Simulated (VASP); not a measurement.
TiRuN2:

```
CELL_PARAMETERS angstrom
1.49886 0.86537 6.01744
-1.49886 0.86537 6.01744
0.00000 -1.73073 6.01744
ATOMIC_POSITIONS crystal
Ti 0.50000 0.50000 0.50000
Ru 0.00000 0.00000 0.00000
N 0.88900 0.88900 0.88900
N 0.11100 0.11100 0.11100
```

The cell was built by a generator and needn't be a form met in nature.

- Program: VASP 6.6.1
- Task: relaxation of cell and atoms
- Functional: PBE
- Potentials or basis: VASP PAW PBE potentials, release 64 (Ti_sv, Ru_pv, N)
- Cutoff: 520 eV
- k mesh: 6 × 6 × 6
- Occupations: gaussian, width 0.15 eV
- Spin: no spin polarisation

At the start: pressure -0.2 GPa; volume 11.71 Å³/atom.

Q: How do energy, volume and symmetry change on relaxing?

A: Over 7 steps the energy falls by 66.7 meV/atom and the volume is 11.62 Å³/atom (-0.8 %); space group R-3m (No. 166, to 0.05 Å).

Step by step:
| step | energy change (eV) | largest force (eV/Å) | pressure (GPa) | volume (Å³) |
| --- | --- | --- | --- | --- |
| 1 | 0.0000 | 2.6239 | -0.23 | 46.83 |
| 2 | -0.0722 | 2.1021 | 5.83 | 46.68 |
| 3 | -0.2327 | 0.3099 | 1.03 | 46.75 |
| 4 | -0.2329 | 0.2497 | 0.90 | 46.75 |
| 5 | -0.2537 | 0.1429 | -2.20 | 47.15 |
| 6 | -0.2545 | 0.1261 | -2.76 | 47.22 |
| 7 | -0.2667 | 0.0298 | -0.47 | 46.47 |

Final structure:
```xyz
4
Lattice="1.4910 0.8609 6.0338 -1.4910 0.8609 6.0338 0.0000 -1.7217 6.0338" Properties=species:S:1:pos:R:3 pbc="T T T"
Ti    0.0000    0.0000    9.0506
Ru    0.0000    0.0000    0.0000
N     0.0000    0.0000   16.1949
N     0.0000    0.0000    1.9064
```

Caveat: the k mesh is coarse (spacing up to 0.41 Å⁻¹), so the values aren't converged; the relaxation stopped at a loose force limit of 0.08 eV/Å, so its end isn't a converged minimum.

The PBE cell relaxation behind this (4 atoms in its input) took 1.8 min on one MPI rank of Intel Xeon 6975P-C (Granite Rapids). The command was `mpirun -np 1 vasp_std > vasp.out`. The host was shared with other jobs.
